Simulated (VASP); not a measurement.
# ZrAs (P6mm) in VASP: settings compared

The runs below take ZrAs through single point, with PBEsol, LDA.

All numbers are computed with VASP 6.6.1; they aren't measurements. Logs are shortened: lines on timing, memory, paths and dates and some standing lists are left out, and cuts for length are marked.

### 1 The cell of the first run

It takes space group P6mm (No. 183, hexagonal). Conventional cell: a = 2.949 Å, b = 2.949 Å, c = 5.810 Å, α = 90.00°, β = 90.00°, γ = 120.00°. Zr (site symmetry 6mm) has 1 As at 2.34 Å and 6 Zr at 2.95 Å within 3.1 Å. Within 3.1 Å of As (site symmetry 6mm) lie 1 Zr at 2.34 Å and 6 As at 2.95 Å.

### 2 Single point, PBEsol

Contents of INCAR:

```
SYSTEM = ZrAs
PREC = Accurate
ENCUT = 500
EDIFF = 1E-6
ISMEAR = -1
SIGMA = 0.05
LREAL = .False.
LASPH = .True.
NELM = 120
ALGO = Normal
ISIF = 2
LWAVE = .False.
LCHARG = .False.
GGA = PS
NBANDS = 16
GGA_COMPAT = .False.
```

Contents of KPOINTS:

```
Automatic mesh
0
Gamma
  10 10 5
  0 0 0
```

Contents of POSCAR:

```
ZrAs
1.0
    2.9485508000      0.0000000000      0.0000000000
   -1.4742754000      2.5535199000      0.0000000000
    0.0000000000      0.0000000000      5.8100822700
Zr As
1 1
Direct
    0.0000000000      0.0000000000      0.3886288900
    0.0000000000      0.0000000000      0.9860846100
```

Potentials or basis: VASP PAW PBE potentials, release 64 (Zr_sv, As).

Command:

```console
$ cat potpaw_PBE.64/Zr_sv/POTCAR potpaw_PBE.64/As/POTCAR > POTCAR
$ mpirun -np 1 vasp_std > vasp.out
```

OUTCAR:

```text
SYSTEM = ZrAs
   PREC = Accurate
   ENCUT = 500
   EDIFF = 1E-6
   ISMEAR = -1
   LREAL = .False.
   LASPH = .True.
   NELM = 120
   ISIF = 2
   GGA = PS

 ion  position               nearest neighbor table
   1  0.000  0.000  0.389-   2 2.34
   2  0.000  0.000  0.986-   1 2.34

  LATTYP: Found a hexagonal cell.
 ALAT       =     2.9485508000
 C/A-ratio  =     1.9704874239

  Lattice vectors:

 A1 = (   2.9485508000,   0.0000000000,   0.0000000000)
 A2 = (  -1.4742754000,   2.5535199000,   0.0000000000)
 A3 = (   0.0000000000,   0.0000000000,   5.8100822700)

Analysis of symmetry for initial positions (statically):
=====================================================================
 Subroutine PRICEL returns:
 Original cell was already a primitive cell.

 Routine SETGRP: Setting up the symmetry group for a
 hexagonal supercell.

 Subroutine GETGRP returns: Found 12 space group operations
 (whereof 12 operations were pure point group operations)
 out of a pool of 24 trial point group operations.

The static configuration has the point symmetry C_6v.

Analysis of symmetry for dynamics (positions and initial velocities):
=====================================================================
 Subroutine PRICEL returns:
 Original cell was already a primitive cell.

 Routine SETGRP: Setting up the symmetry group for a
 hexagonal supercell.

 Subroutine GETGRP returns: Found 12 space group operations
 (whereof 12 operations were pure point group operations)
 out of a pool of 24 trial point group operations.

The dynamic configuration has the point symmetry C_6v.

 Subroutine INISYM returns: Found 12 space group operations
 (whereof 12 operations are pure point group operations),
 and found     1 'primitive' translations

----------------------------------------------------------------------------------------

                                     Primitive cell

  volume of cell :      43.7452

  direct lattice vectors                    reciprocal lattice vectors
     2.948550800  0.000000000  0.000000000     0.339149660  0.195808147  0.000000000
    -1.474275400  2.553519900  0.000000000     0.000000000  0.391616294  0.000000000
     0.000000000  0.000000000  5.810082270     0.000000000  0.000000000  0.172114602

  length of vectors
     2.948550800  2.948550802  5.810082270     0.391616294  0.391616294  0.172114602

  position of ions in fractional coordinates (direct lattice)
     0.000000000  0.000000000  0.388628890
     0.000000000  0.000000000  0.986084610

  ion indices of the primitive-cell ions
   primitive index   ion index
                 1           1
                 2           2

----------------------------------------------------------------------------------------

 KPOINTS: Automatic mesh

Automatic generation of k-mesh.
 Grid dimensions read from file:
 generate k-points for:   10   10    5

 Generating k-lattice:

  Cartesian coordinates                     Fractional coordinates (reciprocal lattice)
     0.033914966  0.019580815  0.000000000     0.100000000  0.000000000  0.000000000
     0.000000000  0.039161629  0.000000000     0.000000000  0.100000000  0.000000000
     0.000000000  0.000000000  0.034422920     0.000000000  0.000000000  0.200000000

  Length of vectors
     0.039161629  0.039161629  0.034422920

  Shift w.r.t. Gamma in fractional coordinates (k-lattice)
     0.000000000  0.000000000  0.000000000

 Subroutine IBZKPT returns following result:
 ===========================================

 Found     42 irreducible k-points:

 Following reciprocal coordinates:
            Coordinates               Weight
  0.000000  0.000000  0.000000      1.000000
  0.100000  0.000000  0.000000      6.000000
  0.200000  0.000000  0.000000      6.000000
  0.300000 -0.000000  0.000000      6.000000
  0.400000 -0.000000  0.000000      6.000000
  0.500000 -0.000000  0.000000      3.000000
[... 16 lines left out ...]
  0.300000  0.100000  0.200000     24.000000
  0.400000  0.100000  0.200000     24.000000
 [... further k-points ...]
   k-points           NKPTS =     42   k-points in BZ     NKDIM =     42   number of bands    NBANDS=     16
   number of dos      NEDOS =    301   number of ions     NIONS =      2
   total plane-waves  NPLWV =  24192
   dimension x,y,z NGX =    24 NGY =   24 NGZ =   42
   dimension x,y,z NGXF=    48 NGYF=   48 NGZF=   84
   ions per type =               1   1
   NGX,Y,Z   is equivalent  to a cutoff of  13.53, 13.53, 12.02 a.u.
   NGXF,Y,Z  is equivalent  to a cutoff of  27.06, 27.06, 24.04 a.u.
 SYSTEM =  ZrAs
   PREC   = accura    normal or accurate (medium, high low for compatibility)
   ISTART =      0    job   : 0-new  1-cont  2-samecut
   ICHARG =      2    charge: 1-file 2-atom 10-const
   ISPIN  =      1    spin polarized calculation?
   LNONCOLLINEAR =      F non collinear calculations
   LSORBIT =      F    spin-orbit coupling
   LASPH  =      T    aspherical Exc in radial PAW
   ENCUT  =  500.0 eV  36.75 Ry    6.06 a.u.   5.38  5.38 10.59*2*pi/ulx,y,z
   NELM   =    120;   NELMIN=  2; NELMDL= -5     # of ELM steps
   EDIFF  = 0.1E-05   stopping-criterion for ELM
   LREAL  =      F    real-space projection
   EDIFFG = 0.1E-04   stopping-criterion for IOM
   NSW    =      0    number of steps for IOM
   IBRION =     -1    ionic relax: 0-MD 1-quasi-New 2-CG
   NFREE  =      0    steps in history (QN), initial steepest desc. (CG)
   ISIF   =      2    stress and relaxation
   ISYM   =      2    0-nonsym 1-usesym 2-fastsym
   POTIM  = 0.5000    time-step for ionic-motion
   TEBEG  =    0.0;   TEEND  =   0.0 temperature during run
   PSTRESS=    0.0 pullay stress
   NELECT =      17.0000    total number of electrons
   NUPDOWN=      -1.0000    fix difference up-down
   EMIN   =  10.00;   EMAX   =-10.00  energy-range for DOS
   EFERMI =   0.00;   METHOD = LEGACY
   ISMEAR =    -1;   SIGMA  =   0.05  broadening in eV -4-tet -1-fermi 0-gaus
   EFERMI_NEDOS =   21; number of points for ismear=-14 and -15
   IALGO  =     38    algorithm
   IMIX   =      4    mixing-type and parameters
     AMIX     =   0.40;   BMIX     =  1.00
     AMIX_MAG =   1.60;   BMIX_MAG =  1.00
  volume/ion in A,a.u.               =      21.87       147.60
  Fermi-wavevector in a.u.,A,eV,Ry     =   1.194669  2.257598 19.418712  1.427235
  Thomas-Fermi vector in A             =   2.330654
   LORBIT       =      0    0 simple, 1 ext, 2 COOP (PROOUT), +10 PAW based schemes
   GGA     = PS    functional components
   LHFCALC =     F    Hartree Fock is set to
   AEXX    =    0.0000 exact exchange contribution
   IVDW    =     0    specifies the selected vdW correction
   LEPSILON=     F    determine dielectric tensor
   LRPA    =     F    only Hartree local field effects (RPA)
 non-spin polarized calculation
  energy-cutoff  :      500.00
  volume of cell :       43.75
 maximum number of plane-waves:      1149
 NGX is ok and might be reduce to    24
   NGX = 11   NGY = 11   NGZ = 21

 number of electron      17.0000000 magnetization

 Free energy of the ion-electron system (eV)
  ---------------------------------------------------
  ext. energy  EPLUGINS =         0.00000000
  ---------------------------------------------------
  free energy    TOTEN  =       -12.68057062 eV

  energy without entropy =      -12.65452484  energy(sigma->0) =      -12.66754773

 E-fermi :   7.1773     XC(G=0): -10.6746

 val. band max:        7.1669517097   @ k =   0.2000   0.2000   0.4000
 cond. band min:       7.1893899640   @ k =   0.3000   0.3000   0.2000
 fundamental gap:      0.0224382544
 Fermi energy:         7.1772643392

 k-point     1 :       0.0000    0.0000    0.0000
  band No.  band energies     occupation
      1     -41.3232      2.00000
      2     -19.6816      2.00000
      3     -18.5784      2.00000
      4     -18.5784      2.00000
      5      -6.2311      2.00000
      6       3.2071      2.00000
[... 8 lines left out ...]
     15      16.0679      0.00000
     16      18.9103      0.00000

 k-point     2 :       0.1000    0.0000    0.0000
  band No.  band energies     occupation
      1     -41.3000      2.00000
      2     -19.6558      2.00000
      3     -18.7384      2.00000
      4     -18.6133      2.00000
      5      -6.0245      2.00000
      6       3.4472      2.00000
[... 8 lines left out ...]
     15      16.9234      0.00000
     16      18.4745      0.00000

 k-point     3 :       0.2000    0.0000    0.0000
  band No.  band energies     occupation
      1     -41.2386      2.00000
      2     -19.5877      2.00000
      3     -19.1427      2.00000
      4     -18.7035      2.00000
      5      -5.4153      2.00000
      6       3.9348      2.00000
[... 8 lines left out ...]
     15      16.9781      0.00000
     16      18.4343      0.00000

 k-point     4 :       0.3000   -0.0000    0.0000
  band No.  band energies     occupation
      1     -41.1614      2.00000
      2     -19.6171      2.00000
      3     -19.5022      2.00000
      4     -18.8127      2.00000
      5      -4.4439      2.00000
      6       4.3231      2.00000
[... 8 lines left out ...]
     15      15.8712      0.00000
     16      17.7731      0.00000
[... 324 lines left out ...]
 k-point    22 :       0.2000    0.1000    0.2000
  band No.  band energies     occupation
      1     -41.1883      2.00000
      2     -19.5329      2.00000
      3     -19.4175      2.00000
      4     -18.8180      2.00000
      5      -4.7755      2.00000
      6       3.8665      2.00000
[... 8 lines left out ...]
     15      17.4059      0.00000
     16      18.0416      0.00000

 k-point    23 :       0.3000    0.1000    0.2000
  band No.  band energies     occupation
      1     -41.1177      2.00000
      2     -19.8087      2.00000
      3     -19.4546      2.00000
      4     -18.9457      2.00000
      5      -3.6743      2.00000
      6       3.4528      2.00000
[... 8 lines left out ...]
     15      16.2558      0.00000
     16      16.8680      0.00000

 k-point    24 :       0.4000    0.1000    0.2000
  band No.  band energies     occupation
      1     -41.0736      2.00000
      2     -20.0428      2.00000
      3     -19.4057      2.00000
      4     -19.0232      2.00000
      5      -2.5711      2.00000
      6       1.7717      2.00000
[... 8 lines left out ...]
     15      16.1301      0.00000
     16      16.4157      0.00000

 [... further k-points ...]

------------------------ aborting loop because EDIFF is reached ----------------------------------------

  FORCE on cell =-STRESS in cart. coord.  units (eV):
  Direction    XX          YY          ZZ          XY          YZ          ZX
  --------------------------------------------------------------------------------------
  -------------------------------------------------------------------------------------
  Total        1.6040044      1.6040044      6.9323554      0.0000000     -0.0000000     -0.0000000
  in kB       58.7470419     58.7470420    253.8991584      0.0000000     -0.0000000     -0.0000000
  external PRESSURE =     123.7977474 kB  Pullay stress =       0.0000000 kB

 VOLUME and BASIS-vectors are now :
 -----------------------------------------------------------------------------
  energy-cutoff  :      500.00
  volume of cell :       43.75
      direct lattice vectors                 reciprocal lattice vectors
     2.948550800  0.000000000  0.000000000     0.339149660  0.195808147  0.000000000
    -1.474275400  2.553519900  0.000000000     0.000000000  0.391616294  0.000000000
     0.000000000  0.000000000  5.810082270     0.000000000  0.000000000  0.172114602

 POSITION                                       TOTAL-FORCE (eV/Angst)
 -----------------------------------------------------------------------------------
      0.00000      0.00000      2.25797         0.000000     -0.000000      4.760739
      0.00000      0.00000      5.72923        -0.000000      0.000000     -4.760739
 -----------------------------------------------------------------------------------
    total drift:                               -0.000000     -0.000000     -0.000166

  FREE ENERGIE OF THE ION-ELECTRON SYSTEM (eV)
  ---------------------------------------------------
  free  energy   TOTEN  =       -12.6805706193 eV

  energy  without entropy=      -12.6545248350  energy(sigma->0) =      -12.66754773
```

Wall time 24 s (1 thread of Intel Xeon 8481C, shared host); peak memory 0.18 GiB.

Results:

| Property | Result |
| --- | --- |
| Free energy | -12.6806 eV |
| Pressure | 12.4 GPa |
| Largest force | 4.761 eV/Å |
| Band gap on the k mesh | zero (an odd number of electrons rules out a gap without spin polarisation) |

Forces on the atoms (eV/Å):
```
Zr   0.000  0.000  4.761
As   0.000  0.000 -4.761
```

Caveat: the stress differs along the axes, from 6 to 25 GPa; the PAW data sets were made with another functional, which shifts forces and pressure a little; an odd number of electrons without spin polarisation forces a metal; a magnetic or distorted state may lie lower.

### 3 Single point, LDA

INCAR: that of step 2 with these lines changed.

```diff
@@ -12,4 +12,6 @@
 LWAVE = .False.
-LCHARG = .False.
-GGA = PS
+LCHARG = .True.
+GGA = CA
+LELF = .True.
+LVHAR = .True.
 NBANDS = 16
```

KPOINTS is that of step 2.

POSCAR is that of step 2.

Potentials or basis: VASP PAW LDA potentials, release 64 (Zr_sv, As).

Command:

```console
$ cat potpaw_LDA.64/Zr_sv/POTCAR potpaw_LDA.64/As/POTCAR > POTCAR
$ mpirun -np 1 vasp_std > vasp.out
```

It took 20 s on 1 thread of Intel Xeon 8481C, shared host; peak memory 0.16 GiB.

Results (log left out):

```yaml
Free_energy: -13.2337 eV
Pressure: 10.2 GPa
Largest_force: 4.577 eV/Å
Band_gap_on_the_k_mesh: zero (an odd number of electrons rules out a gap without spin polarisation)
```

Forces in eV/Å, atoms in the order of the input:
```
Zr   0.000  0.000  4.577
As   0.000  0.000 -4.577
```

Stress tensor (GPa, compression positive):
```
 3.71  0.00  0.00
 0.00  3.71  0.00
 0.00  0.00 23.18
```

Levels at points of the mesh, in eV from the Fermi level:
```csv
k point,band 5,band 6,band 7,band 8,band 9,band 10,band 11,band 12,band 13,band 14
"(0.00, 0.00, 0.00)",-13.40,-3.93,-3.47,0.40,1.31,1.31,3.48,3.48,6.29,6.29
"(0.50, 0.00, 0.00)",-9.73,-5.75,-2.60,-1.32,-0.57,1.43,3.38,4.11,4.25,6.80
```

Caveat: the stress differs along the axes, from 4 to 23 GPa; an odd number of electrons without spin polarisation forces a metal; a magnetic or distorted state may lie lower.

The gap in the log of VASP goes by the Fermi energy; the results here count the filled bands.